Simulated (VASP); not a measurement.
OSZICAR of a VASP run on NH3:

File OSZICAR:
```
       N       E                     dE             d eps       ncg     rms          rms(c)
DAV:   1    -0.231841811192E+02   -0.23184E+02   -0.17951E-01    24   0.466E+00    0.362E-01
DAV:   2    -0.231847733204E+02   -0.59220E-03   -0.18970E-03    24   0.467E-01    0.261E-01
DAV:   3    -0.231842742758E+02    0.49904E-03   -0.15923E-04    32   0.907E-02    0.154E-01
DAV:   4    -0.231840714614E+02    0.20281E-03   -0.75380E-05    24   0.722E-02    0.861E-02
DAV:   5    -0.231839937301E+02    0.77731E-04   -0.25567E-05    32   0.459E-02    0.474E-02
DAV:   6    -0.231839668823E+02    0.26848E-04   -0.97912E-06    32   0.289E-02    0.263E-02
DAV:   7    -0.231839603667E+02    0.65156E-05   -0.43864E-06    32   0.181E-02
   1 F= -.23183960E+02 E0= -.23183960E+02  d E =-.184223E-11
```

Which electronic solver shows in the log?

It is blocked Davidson (ALGO = Normal, or the opening steps of other solvers). The INCAR had ALGO = Normal.

Can the final energy be trusted as converged?

The run converged. It stopped with EDIFF = 1E-5, NELM = 50 (HSE06 screened hybrid, plane waves, VASP's PBE PAW potentials (set 64)).

The cell is a molecule in a box. The molecule's geometry comes from a PBE relaxation.
